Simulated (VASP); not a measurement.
# Lu3Nb (Pm-3m) in VASP: notebook, part 2 of 3

VASP 6.6.1. The steps go on from the part before.

### Step 3. Single point, LDA

This run uses another cell than the first one, of 22.61 Å³/atom, 0.990 times its volume.

File INCAR:

```
  PREC = Accurate
  ENCUT = 520
  EDIFF = 1E-7
  ISMEAR = -1
  SIGMA = 0.1
  LREAL = False
  LASPH = True
  NELM = 100
  ALGO = Normal
  ISIF = 2
  LWAVE = False
  LCHARG = False
  GGA = CA
  NBANDS = 52
```

File KPOINTS:

```
Automatic mesh
0
Gamma
  6 6 6
```

File POSCAR:

```
Lu3Nb
1.0
    4.4888754387      0.0000000000      0.0000000000
    0.0000000000      4.4888754387      0.0000000000
    0.0000000000      0.0000000000      4.4888754387
Nb Lu
1 3
Direct
    0.0000000000      0.0000000000      0.0000000000
    0.0000000000      0.5000000000      0.5000000000
    0.5000000000      0.0000000000      0.5000000000
    0.5000000000      0.5000000000      0.0000000000
```

Potentials or basis: VASP PAW PBE potentials, release 64 (Nb_sv, Lu).

Launch:

```sh
> cat potpaw_PBE.64/Nb_sv/POTCAR potpaw_PBE.64/Lu/POTCAR > POTCAR
> mpirun -np 1 vasp_std > vasp.out
```

OUTCAR:

```text
PREC = Accurate
   ENCUT = 520
   EDIFF = 1E-7
   ISMEAR = -1
   LREAL = False
   LASPH = True
   NELM = 100
   ISIF = 2
   GGA = CA

 ion  position               nearest neighbor table
   1  0.000  0.000  0.000-   2 3.17   3 3.17   4 3.17   2 3.17   3 3.17   2 3.17   4 3.17   2 3.17
                             3 3.17   4 3.17   3 3.17   4 3.17
   2  0.000  0.500  0.500-   1 3.17   3 3.17   4 3.17   1 3.17   4 3.17   1 3.17   3 3.17   1 3.17
                             3 3.17   4 3.17   4 3.17   3 3.17
   3  0.500  0.000  0.500-   1 3.17   2 3.17   4 3.17   1 3.17   4 3.17   2 3.17   4 3.17   4 3.17
                             1 3.17   2 3.17   1 3.17   2 3.17
   4  0.500  0.500  0.000-   1 3.17   2 3.17   3 3.17   2 3.17   3 3.17   1 3.17   3 3.17   3 3.17
                             1 3.17   2 3.17   2 3.17   1 3.17

  LATTYP: Found a simple cubic cell.
 ALAT       =     4.4888754387

  Lattice vectors:

 A1 = (   4.4888754387,   0.0000000000,   0.0000000000)
 A2 = (   0.0000000000,   4.4888754387,   0.0000000000)
 A3 = (   0.0000000000,   0.0000000000,   4.4888754387)

Analysis of symmetry for initial positions (statically):
[... 173 lines left out ...]

 val. band max:        4.3250505966   @ k =   0.5000   0.3333   0.1667
 cond. band min:       4.3977213345   @ k =   0.5000   0.0000   0.0000
 fundamental gap:      0.0726707379
 Fermi energy:         4.3437563471

 k-point     1 :       0.0000    0.0000    0.0000
  band No.  band energies     occupation
      1     -51.1373      2.00000
      2     -51.0393      2.00000
      3     -51.0393      2.00000
      4     -49.8155      2.00000
      5     -26.0734      2.00000
      6     -26.0734      2.00000
[... 1089 lines left out ...]
     51       6.5470      0.00000
     52       6.5470      0.00000

------------------------ aborting loop because EDIFF is reached ----------------------------------------

  FORCE on cell =-STRESS in cart. coord.  units (eV):
  Direction    XX          YY          ZZ          XY          YZ          ZX
  --------------------------------------------------------------------------------------
  -------------------------------------------------------------------------------------
  Total        0.4905895      0.4905895      0.4905895     -0.0000000      0.0000000     -0.0000000
  in kB        8.6899275      8.6899275      8.6899275     -0.0000000      0.0000000     -0.0000000
  external PRESSURE =       8.6899275 kB  Pullay stress =       0.0000000 kB

 VOLUME and BASIS-vectors are now :
 -----------------------------------------------------------------------------
  energy-cutoff  :      520.00
  volume of cell :       90.45
      direct lattice vectors                 reciprocal lattice vectors
     4.488875439  0.000000000  0.000000000     0.222772945  0.000000000  0.000000000
     0.000000000  4.488875439  0.000000000     0.000000000  0.222772945  0.000000000
     0.000000000  0.000000000  4.488875439     0.000000000  0.000000000  0.222772945

 POSITION                                       TOTAL-FORCE (eV/Angst)
 -----------------------------------------------------------------------------------
      0.00000      0.00000      0.00000         0.000000      0.000000      0.000000
      0.00000      2.24444      2.24444         0.000000      0.000000      0.000000
      2.24444      0.00000      2.24444         0.000000      0.000000      0.000000
      2.24444      2.24444      0.00000         0.000000      0.000000      0.000000
 -----------------------------------------------------------------------------------
    total drift:                                0.000000      0.000000      0.000000

  FREE ENERGIE OF THE ION-ELECTRON SYSTEM (eV)
  ---------------------------------------------------
  free  energy   TOTEN  =       -26.1293947417 eV

  energy  without entropy=      -25.9922410782  energy(sigma->0) =      -26.06081791
```

OSZICAR:

```text
N       E                     dE             d eps       ncg     rms          rms(c)
DAV:   1     0.873195090165E+03    0.87320E+03   -0.30884E+04  3040   0.537E+03
DAV:   2     0.120712432838E+03   -0.75248E+03   -0.72057E+03  2776   0.944E+02
DAV:   3    -0.462338066060E+01   -0.12534E+03   -0.12220E+03  2216   0.249E+02
DAV:   4    -0.259737485872E+02   -0.21350E+02   -0.20751E+02  3200   0.764E+01
DAV:   5    -0.275875915049E+02   -0.16138E+01   -0.16012E+01  3556   0.184E+01    0.964E+00
DAV:   6    -0.270458378400E+02    0.54175E+00   -0.18611E+01  3108   0.206E+01    0.636E+00
DAV:   7    -0.261926526561E+02    0.85319E+00   -0.86446E+00  3384   0.110E+01    0.293E+00
DAV:   8    -0.261279456631E+02    0.64707E-01   -0.71010E-01  2852   0.368E+00    0.828E-01
DAV:   9    -0.261282673857E+02   -0.32172E-03   -0.67756E-02  3332   0.155E+00    0.404E-01
DAV:  10    -0.261292679221E+02   -0.10005E-02   -0.11070E-02  3076   0.717E-01    0.191E-01
DAV:  11    -0.261293774241E+02   -0.10950E-03   -0.19248E-03  3408   0.288E-01    0.565E-02
DAV:  12    -0.261293919268E+02   -0.14503E-04   -0.22650E-04  3220   0.121E-01    0.216E-02
DAV:  13    -0.261293946546E+02   -0.27277E-05   -0.26573E-05  3088   0.376E-02    0.559E-03
DAV:  14    -0.261293947090E+02   -0.54446E-07   -0.38126E-06  3064   0.118E-02    0.312E-03
DAV:  15    -0.261293947417E+02   -0.32658E-07   -0.78575E-07  2276   0.850E-03
   1 F= -.26129395E+02 E0= -.26060818E+02  d E =-.137154E+00
```

Run time: 1.8 min. Hardware: 1 thread of Intel Xeon Platinum 8488C (Sapphire Rapids), shared host; peak memory 0.22 GiB.

What came out:

* Free energy: -26.1294 eV
* Pressure: 0.9 GPa
* Band gap on the k mesh: zero (band 44 reaches 5.63 eV, above the bottom of band 45 at 4.01 eV)

Caveat: the PAW data sets were made with another functional, which shifts forces and pressure a little; spin-orbit coupling is left out, which moves the levels of the heavy elements.

### Step 4. Single point, LDA

File INCAR:

```
  PREC = Accurate
  ENCUT = 520
  EDIFF = 1E-6
  ISMEAR = -1
  SIGMA = 0.1
  LREAL = False
  LASPH = True
  NELM = 60
  ALGO = Normal
  ISIF = 2
  LWAVE = False
  LCHARG = True
  GGA = CA
  LELF = True
  LVHAR = True
  NBANDS = 52
```

KPOINTS is that of step 3.

File POSCAR:

```
Lu3Nb
1.0
    4.5039388920      0.0000000000      0.0000000000
    0.0000000000      4.5039388920      0.0000000000
    0.0000000000      0.0000000000      4.5039388920
Nb Lu
1 3
Direct
    0.0000000000      0.0000000000      0.0000000000
    0.0000000000      0.5000000000      0.5000000000
    0.5000000000      0.0000000000      0.5000000000
    0.5000000000      0.5000000000      0.0000000000
```

Potentials or basis: VASP PAW PBE potentials, release 64 (Nb_sv, Lu).

Launch:

```sh
> cat potpaw_PBE.64/Nb_sv/POTCAR potpaw_PBE.64/Lu/POTCAR > POTCAR
> mpirun -np 1 vasp_std > vasp.out
```

OUTCAR:

```text
PREC = Accurate
   ENCUT = 520
   EDIFF = 1E-6
   ISMEAR = -1
   LREAL = False
   LASPH = True
   NELM = 60
   ISIF = 2
   GGA = CA

 ion  position               nearest neighbor table
   1  0.000  0.000  0.000-   2 3.18   3 3.18   4 3.18   2 3.18   3 3.18   2 3.18   4 3.18   2 3.18
                             3 3.18   4 3.18   3 3.18   4 3.18
   2  0.000  0.500  0.500-   1 3.18   3 3.18   4 3.18   1 3.18   4 3.18   1 3.18   3 3.18   1 3.18
                             3 3.18   4 3.18   4 3.18   3 3.18
   3  0.500  0.000  0.500-   1 3.18   2 3.18   4 3.18   1 3.18   4 3.18   2 3.18   4 3.18   4 3.18
                             1 3.18   2 3.18   1 3.18   2 3.18
   4  0.500  0.500  0.000-   1 3.18   2 3.18   3 3.18   2 3.18   3 3.18   1 3.18   3 3.18   3 3.18
                             1 3.18   2 3.18   2 3.18   1 3.18

  LATTYP: Found a simple cubic cell.
 ALAT       =     4.5039388920

  Lattice vectors:

 A1 = (   4.5039388920,   0.0000000000,   0.0000000000)
 A2 = (   0.0000000000,   4.5039388920,   0.0000000000)
 A3 = (   0.0000000000,   0.0000000000,   4.5039388920)

Analysis of symmetry for initial positions (statically):
[... 173 lines left out ...]

 val. band max:        4.2562122667   @ k =   0.5000   0.3333   0.1667
 cond. band min:       4.3518716373   @ k =   0.5000   0.0000   0.0000
 fundamental gap:      0.0956593705
 Fermi energy:         4.2804252220

 k-point     1 :       0.0000    0.0000    0.0000
  band No.  band energies     occupation
      1     -51.2153      2.00000
      2     -51.1216      2.00000
      3     -51.1216      2.00000
      4     -49.8941      2.00000
      5     -26.1470      2.00000
      6     -26.1470      2.00000
[... 1089 lines left out ...]
     51       6.4806      0.00000
     52       6.4806      0.00000

------------------------ aborting loop because EDIFF is reached ----------------------------------------

  FORCE on cell =-STRESS in cart. coord.  units (eV):
  Direction    XX          YY          ZZ          XY          YZ          ZX
  --------------------------------------------------------------------------------------
  -------------------------------------------------------------------------------------
  Total        0.0283850      0.0283850      0.0283850      0.0000000      0.0000000      0.0000000
  in kB        0.4977615      0.4977615      0.4977615      0.0000000      0.0000000      0.0000000
  external PRESSURE =       0.4977615 kB  Pullay stress =       0.0000000 kB

 VOLUME and BASIS-vectors are now :
 -----------------------------------------------------------------------------
  energy-cutoff  :      520.00
  volume of cell :       91.36
      direct lattice vectors                 reciprocal lattice vectors
     4.503938892  0.000000000  0.000000000     0.222027879  0.000000000  0.000000000
     0.000000000  4.503938892  0.000000000     0.000000000  0.222027879  0.000000000
     0.000000000  0.000000000  4.503938892     0.000000000  0.000000000  0.222027879

 POSITION                                       TOTAL-FORCE (eV/Angst)
 -----------------------------------------------------------------------------------
      0.00000      0.00000      0.00000         0.000000      0.000000      0.000000
      0.00000      2.25197      2.25197         0.000000      0.000000      0.000000
      2.25197      0.00000      2.25197         0.000000      0.000000      0.000000
      2.25197      2.25197      0.00000         0.000000      0.000000      0.000000
 -----------------------------------------------------------------------------------
    total drift:                                0.000000      0.000000      0.000000

  FREE ENERGIE OF THE ION-ELECTRON SYSTEM (eV)
  ---------------------------------------------------
  free  energy   TOTEN  =       -26.1326340875 eV

  energy  without entropy=      -25.9940750314  energy(sigma->0) =      -26.06335456
```

OSZICAR:

```text
N       E                     dE             d eps       ncg     rms          rms(c)
DAV:   1     0.892237444646E+03    0.89224E+03   -0.30738E+04  3032   0.539E+03
DAV:   2     0.120739705736E+03   -0.77150E+03   -0.74110E+03  2768   0.968E+02
DAV:   3    -0.527155644202E+01   -0.12601E+03   -0.12305E+03  2240   0.249E+02
DAV:   4    -0.260224903706E+02   -0.20751E+02   -0.20273E+02  3196   0.759E+01
DAV:   5    -0.275778971335E+02   -0.15554E+01   -0.15398E+01  3508   0.185E+01    0.964E+00
DAV:   6    -0.270695248393E+02    0.50837E+00   -0.18512E+01  3096   0.202E+01    0.638E+00
DAV:   7    -0.261983619725E+02    0.87116E+00   -0.86899E+00  3372   0.107E+01    0.292E+00
DAV:   8    -0.261314668564E+02    0.66895E-01   -0.72413E-01  2908   0.364E+00    0.822E-01
DAV:   9    -0.261315977670E+02   -0.13091E-03   -0.67514E-02  3260   0.159E+00    0.397E-01
DAV:  10    -0.261324700925E+02   -0.87233E-03   -0.10948E-02  3068   0.722E-01    0.193E-01
DAV:  11    -0.261326175412E+02   -0.14745E-03   -0.19402E-03  3488   0.284E-01    0.547E-02
DAV:  12    -0.261326320385E+02   -0.14497E-04   -0.21639E-04  3244   0.117E-01    0.185E-02
DAV:  13    -0.261326341382E+02   -0.20996E-05   -0.22990E-05  3084   0.356E-02    0.560E-03
DAV:  14    -0.261326340875E+02    0.50630E-07   -0.27903E-06  1792   0.113E-02
   1 F= -.26132634E+02 E0= -.26063355E+02  d E =-.138559E+00
```

It took 94 s on 1 thread of Intel Xeon Platinum 8488C (Sapphire Rapids), shared host; peak memory 0.22 GiB.

What came out:

```yaml
Free_energy: -26.1326 eV
Pressure: 0.0 GPa
Band_gap_on_the_k_mesh: zero (band 44 reaches 5.53 eV, above the bottom of band 45 at 3.95 eV)
```

Levels at points of the mesh, in eV from the Fermi level:
```csv
k point,band 42,band 43,band 44,band 45,band 46,band 47
"(0.00, 0.00, 0.00)",-1.80,-1.80,-1.80,1.68,1.68,1.68
"(0.50, 0.00, 0.00)",-0.77,-0.31,-0.31,0.07,0.37,0.37
"(0.50, 0.50, 0.00)",-0.32,-0.32,-0.28,0.15,0.36,0.49
"(0.50, 0.50, 0.50)",0.56,0.56,1.25,1.25,1.25,1.30
```

Caveat: the PAW data sets were made with another functional, which shifts forces and pressure a little; spin-orbit coupling is left out, which moves the levels of the heavy elements.

### Step 5. Single point, LDA

This run uses another cell than the first one, of 23.07 Å³/atom, 1.010 times its volume.

File INCAR:

```
SYSTEM = Lu3Nb
PREC     = Accurate       ! precision mode
ENCUT    = 520            ! plane-wave cutoff, eV
EDIFF    = 1E-7           ! SCF threshold, eV
ISMEAR   = -1             ! smearing method
SIGMA    = 0.1            ! smearing width, eV
LREAL    = .FALSE.        ! projectors in reciprocal space
LASPH    = .TRUE.         ! aspherical terms in the spheres
NELM     = 60             ! most SCF steps
ALGO     = Normal         ! electronic algorithm
ISIF     = 2              ! what is computed and relaxed
LWAVE    = .FALSE.        ! write WAVECAR
LCHARG   = .FALSE.        ! write CHGCAR
GGA      = CA             ! functional
NBANDS   = 52             ! bands
```

File KPOINTS:

```
regular mesh
0
G
  6 6 6
  0 0 0
```

File POSCAR:

```
Lu3Nb
1.0
    4.5189022541      0.0000000000      0.0000000000
    0.0000000000      4.5189022541      0.0000000000
    0.0000000000      0.0000000000      4.5189022541
Nb Lu
1 3
Direct
    0.0000000000      0.0000000000      0.0000000000
    0.0000000000      0.5000000000      0.5000000000
    0.5000000000      0.0000000000      0.5000000000
    0.5000000000      0.5000000000      0.0000000000
```

Launch:

```sh
> cat potpaw_PBE.64/Nb_sv/POTCAR potpaw_PBE.64/Lu/POTCAR > POTCAR
> mpirun -np 1 vasp_std > vasp.out
```

It took 1.8 min on 1 thread of Intel Xeon Platinum 8488C (Sapphire Rapids), shared host; peak memory 0.23 GiB.

The run converged. Its results:

```
Free energy            : -26.1318 eV
Pressure               : -0.6 GPa
Band gap on the k mesh : zero (band 44 reaches 5.43 eV, above the bottom of band 45 at 3.90 eV)
```

Levels at points of the mesh, in eV from the Fermi level:
```
           k point  band 41  band 42  band 43  band 44  band 45  band 46  band 47  band 48
(0.00, 0.00, 0.00)    -2.71    -1.77    -1.77    -1.77     1.68     1.68     1.68     3.15
(0.50, 0.00, 0.00)    -1.20    -0.75    -0.31    -0.31     0.09     0.37     0.37     0.94
(0.50, 0.50, 0.00)    -1.84    -0.32    -0.32    -0.27     0.15     0.36     0.48     0.77
(0.50, 0.50, 0.50)    -2.69     0.56     0.56     1.21     1.21     1.21     1.25     1.29
```

Caveat: the PAW data sets were made with another functional, which shifts forces and pressure a little; spin-orbit coupling is left out, which moves the levels of the heavy elements.

(Part 2 of 3 ends here.)
